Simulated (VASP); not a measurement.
# Zn2SeS (P4/mmm) in VASP: a series of runs, part 2 of 2

VASP 6.6.1. The steps go on from the part before.

## 4. Single point, PBE

This run uses another cell than the first one, of 18.76 Å³/atom.

Input file INCAR:

```
PREC = Accurate ; ENCUT = 500
EDIFF = 1E-6 ; ISMEAR = 0
SIGMA = 0.1 ; LREAL = F
LASPH = T ; NELM = 120
ALGO = Normal ; ISIF = 2
LWAVE = F ; LCHARG = F
GGA = PE ; NBANDS = 26
GGA_COMPAT = F
```

Input file KPOINTS:

```
Automatic mesh
0
Gamma
  6 6 4
```

Input file POSCAR:

```
Zn2SeS
1.0
    3.7430028530      0.0000000000      0.0000000000
    0.0000000000      3.7430028530      0.0000000000
    0.0000000000      0.0000000000      5.3563363983
Zn Se S
2 1 1
Direct
    0.5000000000      0.5000000000      0.5000000000
    0.5000000000      0.5000000000      0.0000000000
    0.0000000000      0.0000000000      0.0000000000
    0.0000000000      0.0000000000      0.5000000000
```

Potentials or basis: VASP PAW PBE potentials, release 64 (Zn, Se, S).

Run with:

```console
$ cat potpaw_PBE.64/Zn/POTCAR potpaw_PBE.64/Se/POTCAR potpaw_PBE.64/S/POTCAR > POTCAR
$ mpirun -np 1 vasp_std > vasp.out
```

OUTCAR:

```text
PREC = Accurate
   ENCUT = 500
   EDIFF = 1E-6
   ISMEAR = 0
   LREAL = F
   LASPH = T
   NELM = 120
   ISIF = 2
   GGA = PE

 ion  position               nearest neighbor table
   1  0.500  0.500  0.500-   4 2.65   4 2.65   4 2.65   4 2.65   2 2.68   2 2.68
   2  0.500  0.500  0.000-   3 2.65   3 2.65   3 2.65   3 2.65   1 2.68   1 2.68
   3  0.000  0.000  0.000-   2 2.65   2 2.65   2 2.65   2 2.65   4 2.68   4 2.68
   4  0.000  0.000  0.500-   1 2.65   1 2.65   1 2.65   1 2.65   3 2.68   3 2.68

  LATTYP: Found a simple tetragonal cell.
 ALAT       =     3.7430028530
 C/A-ratio  =     1.4310265337

  Lattice vectors:

 A1 = (   3.7430028530,   0.0000000000,   0.0000000000)
 A2 = (   0.0000000000,   3.7430028530,   0.0000000000)
 A3 = (   0.0000000000,   0.0000000000,   5.3563363983)

Analysis of symmetry for initial positions (statically):
=====================================================================
 Subroutine PRICEL returns:
 Original cell was already a primitive cell.

 Routine SETGRP: Setting up the symmetry group for a
 simple tetragonal supercell.

 Subroutine GETGRP returns: Found 16 space group operations
 (whereof 16 operations were pure point group operations)
 out of a pool of 16 trial point group operations.

The static configuration has the point symmetry D_4h.

Analysis of symmetry for dynamics (positions and initial velocities):
=====================================================================
 Subroutine PRICEL returns:
 Original cell was already a primitive cell.

 Routine SETGRP: Setting up the symmetry group for a
 simple tetragonal supercell.

 Subroutine GETGRP returns: Found 16 space group operations
 (whereof 16 operations were pure point group operations)
 out of a pool of 16 trial point group operations.

The dynamic configuration has the point symmetry D_4h.

 Subroutine INISYM returns: Found 16 space group operations
 (whereof 16 operations are pure point group operations),
 and found     1 'primitive' translations

----------------------------------------------------------------------------------------

                                     Primitive cell

  volume of cell :      75.0426

  direct lattice vectors                    reciprocal lattice vectors
     3.743002853  0.000000000  0.000000000     0.267165172  0.000000000  0.000000000
     0.000000000  3.743002853  0.000000000     0.000000000  0.267165172  0.000000000
     0.000000000  0.000000000  5.356336398     0.000000000  0.000000000  0.186694772

  length of vectors
     3.743002853  3.743002853  5.356336398     0.267165172  0.267165172  0.186694772

  position of ions in fractional coordinates (direct lattice)
     0.500000000  0.500000000  0.500000000
     0.500000000  0.500000000  0.000000000
     0.000000000  0.000000000  0.000000000
     0.000000000  0.000000000  0.500000000

  ion indices of the primitive-cell ions
   primitive index   ion index
                 1           1
                 2           2
                 3           3
                 4           4

----------------------------------------------------------------------------------------

 KPOINTS: Automatic mesh

Automatic generation of k-mesh.
 Grid dimensions read from file:
 generate k-points for:    6    6    4

 Generating k-lattice:

  Cartesian coordinates                     Fractional coordinates (reciprocal lattice)
     0.044527529  0.000000000  0.000000000     0.166666667  0.000000000  0.000000000
     0.000000000  0.044527529  0.000000000     0.000000000  0.166666667  0.000000000
     0.000000000  0.000000000  0.046673693     0.000000000  0.000000000  0.250000000

  Length of vectors
     0.044527529  0.044527529  0.046673693

  Shift w.r.t. Gamma in fractional coordinates (k-lattice)
     0.000000000  0.000000000  0.000000000

 Subroutine IBZKPT returns following result:
 ===========================================

 Found     30 irreducible k-points:

 Following reciprocal coordinates:
            Coordinates               Weight
  0.000000  0.000000  0.000000      1.000000
  0.166667  0.000000  0.000000      4.000000
  0.333333  0.000000  0.000000      4.000000
  0.500000  0.000000  0.000000      2.000000
  0.166667  0.166667  0.000000      4.000000
  0.333333  0.166667  0.000000      8.000000
[... 16 lines left out ...]
  0.333333  0.000000  0.500000      4.000000
  0.500000  0.000000  0.500000      2.000000
 [... further k-points ...]
   k-points           NKPTS =     30   k-points in BZ     NKDIM =     30   number of bands    NBANDS=     26
   number of dos      NEDOS =    301   number of ions     NIONS =      4
   total plane-waves  NPLWV =  31360
   dimension x,y,z NGX =    28 NGY =   28 NGZ =   40
   dimension x,y,z NGXF=    56 NGYF=   56 NGZF=   80
   ions per type =               2   1   1
   NGX,Y,Z   is equivalent  to a cutoff of  12.44, 12.44, 12.41 a.u.
   NGXF,Y,Z  is equivalent  to a cutoff of  24.87, 24.87, 24.83 a.u.
 SYSTEM =  unknown system
   PREC   = accura    normal or accurate (medium, high low for compatibility)
   ISTART =      0    job   : 0-new  1-cont  2-samecut
   ICHARG =      2    charge: 1-file 2-atom 10-const
   ISPIN  =      1    spin polarized calculation?
   LNONCOLLINEAR =      F non collinear calculations
   LSORBIT =      F    spin-orbit coupling
   LASPH  =      T    aspherical Exc in radial PAW
   ENCUT  =  500.0 eV  36.75 Ry    6.06 a.u.   6.82  6.82  9.77*2*pi/ulx,y,z
   NELM   =    120;   NELMIN=  2; NELMDL= -5     # of ELM steps
   EDIFF  = 0.1E-05   stopping-criterion for ELM
   LREAL  =      F    real-space projection
   EDIFFG = 0.1E-04   stopping-criterion for IOM
   NSW    =      0    number of steps for IOM
   IBRION =     -1    ionic relax: 0-MD 1-quasi-New 2-CG
   NFREE  =      0    steps in history (QN), initial steepest desc. (CG)
   ISIF   =      2    stress and relaxation
   ISYM   =      2    0-nonsym 1-usesym 2-fastsym
   POTIM  = 0.5000    time-step for ionic-motion
   TEBEG  =    0.0;   TEEND  =   0.0 temperature during run
   PSTRESS=    0.0 pullay stress
   NELECT =      36.0000    total number of electrons
   NUPDOWN=      -1.0000    fix difference up-down
   EMIN   =  10.00;   EMAX   =-10.00  energy-range for DOS
   EFERMI =   0.00;   METHOD = LEGACY
   ISMEAR =     0;   SIGMA  =   0.10  broadening in eV -4-tet -1-fermi 0-gaus
   EFERMI_NEDOS =   21; number of points for ismear=-14 and -15
   IALGO  =     38    algorithm
   IMIX   =      4    mixing-type and parameters
     AMIX     =   0.40;   BMIX     =  1.00
     AMIX_MAG =   1.60;   BMIX_MAG =  1.00
  volume/ion in A,a.u.               =      18.76       126.60
  Fermi-wavevector in a.u.,A,eV,Ry     =   1.281562  2.421801 22.346223  1.642401
  Thomas-Fermi vector in A             =   2.413925
   LORBIT       =      0    0 simple, 1 ext, 2 COOP (PROOUT), +10 PAW based schemes
   GGA     = PE    functional components
   LHFCALC =     F    Hartree Fock is set to
   AEXX    =    0.0000 exact exchange contribution
   IVDW    =     0    specifies the selected vdW correction
   LEPSILON=     F    determine dielectric tensor
   LRPA    =     F    only Hartree local field effects (RPA)
 non-spin polarized calculation
 Gauss-broadening in eV      SIGMA  =   0.10
  energy-cutoff  :      500.00
  volume of cell :       75.04
 maximum number of plane-waves:      1932
 NGX is ok and might be reduce to    28
   NGX = 13   NGY = 13   NGZ = 19

 number of electron      36.0000072 magnetization

 Free energy of the ion-electron system (eV)
  ---------------------------------------------------
  ext. energy  EPLUGINS =         0.00000000
  ---------------------------------------------------
  free energy    TOTEN  =        -9.96806186 eV

  energy without entropy =       -9.96128600  energy(sigma->0) =       -9.96467393

 E-fermi :   4.1545     XC(G=0): -10.4078

 val. band max:        4.1138095493   @ k =   0.1667   0.1667   0.0000
 cond. band min:       4.2300817612   @ k =   0.1667   0.1667   0.2500
 fundamental gap:      0.1162722119
 Fermi energy:         4.1545160193

 k-point     1 :       0.0000    0.0000    0.0000
  band No.  band energies     occupation
      1     -11.0839      2.00000
      2      -8.4201      2.00000
      3      -3.7295      2.00000
      4      -3.3249      2.00000
      5      -3.3249      2.00000
      6      -3.2673      2.00000
[... 685 lines left out ...]
     25      10.5099      0.00000
     26      10.6848      0.00000

 [... further k-points ...]

------------------------ aborting loop because EDIFF is reached ----------------------------------------

  FORCE on cell =-STRESS in cart. coord.  units (eV):
  Direction    XX          YY          ZZ          XY          YZ          ZX
  --------------------------------------------------------------------------------------
  -------------------------------------------------------------------------------------
  Total        0.0780657      0.0780657     -0.0649820      0.0000000      0.0000000     -0.0000000
  in kB        1.6667203      1.6667203     -1.3873812      0.0000000      0.0000000     -0.0000000
  external PRESSURE =       0.6486865 kB  Pullay stress =       0.0000000 kB

 VOLUME and BASIS-vectors are now :
 -----------------------------------------------------------------------------
  energy-cutoff  :      500.00
  volume of cell :       75.04
      direct lattice vectors                 reciprocal lattice vectors
     3.743002853  0.000000000  0.000000000     0.267165172  0.000000000  0.000000000
     0.000000000  3.743002853  0.000000000     0.000000000  0.267165172  0.000000000
     0.000000000  0.000000000  5.356336398     0.000000000  0.000000000  0.186694772

 POSITION                                       TOTAL-FORCE (eV/Angst)
 -----------------------------------------------------------------------------------
      1.87150      1.87150      2.67817         0.000000      0.000000      0.000000
      1.87150      1.87150      0.00000         0.000000      0.000000      0.000000
      0.00000      0.00000      0.00000         0.000000      0.000000      0.000000
      0.00000      0.00000      2.67817         0.000000      0.000000      0.000000
 -----------------------------------------------------------------------------------
    total drift:                                0.000000      0.000000      0.000000

  FREE ENERGIE OF THE ION-ELECTRON SYSTEM (eV)
  ---------------------------------------------------
  free  energy   TOTEN  =        -9.9680618635 eV

  energy  without entropy=       -9.9612859982  energy(sigma->0) =       -9.96467393
```

It took 33 s on 1 thread of Intel Xeon 8481C, shared host; peak memory 0.2 GiB.

Results:

```
Free energy            : -9.9681 eV
Pressure               : 0.1 GPa
Band gap on the k mesh : zero (bands 18 and 19 overlap by 2.90 eV)
```

Levels at points of the mesh, in eV from the Fermi level:
```
           k point  band 14  band 15  band 16  band 17  band 18  band 19  band 20  band 21  band 22  band 23
(0.00, 0.00, 0.00)    -3.67    -3.67    -3.20    -1.56    -1.56     1.51     1.93     2.72     4.24     7.30
(0.50, 0.00, 0.00)    -5.63    -3.98    -2.23    -0.63    -0.41     1.79     2.02     2.84     3.25     5.68
(0.50, 0.50, 0.00)    -6.03    -5.67    -4.12    -3.51    -3.51     0.99     1.12     2.99     3.97     3.97
(0.00, 0.00, 0.50)    -2.89    -2.89    -2.89    -2.63    -2.63    -2.00    -1.76     5.29     5.39     8.04
(0.50, 0.00, 0.50)    -6.25    -2.38    -1.94    -1.74    -1.22     1.87     2.50     3.12     3.15     4.52
(0.50, 0.50, 0.50)    -5.01    -4.86    -4.86    -3.07    -2.88    -2.16    -1.67     6.94     6.94     7.44
```

## 5. Overview

| task | cell | gap on the mesh (eV) | pressure (GPa) |
| --- | --- | --- | --- |
| single point | a = 3.662, b = 3.662, c = 3.954 Å, 4 atoms | none | 77.8 |
| relaxation of cell and atoms | relaxed from a = 3.662, b = 3.662, c = 3.954 Å, 4 atoms | none | 0.0 |
| single point | a = 3.743, b = 3.743, c = 5.356 Å, 4 atoms | none | 0.1 |

Alike in all rows: level PBE; potentials or basis VASP PAW PBE potentials, release 64 (Zn, Se, S); no spin polarisation; k mesh 6 × 6 × 4; cutoff (eV) 500; smearing gaussian 0.1 eV.

Caveats: some runs use coarse meshes; the volume moved by over 15 % at a fixed basis, so the end points are rough (at least some runs).

Total energies depend on the potentials used, so only differences within one code and one set of settings carry meaning.

The gap in the log of VASP goes by the Fermi energy; the results here count the filled bands.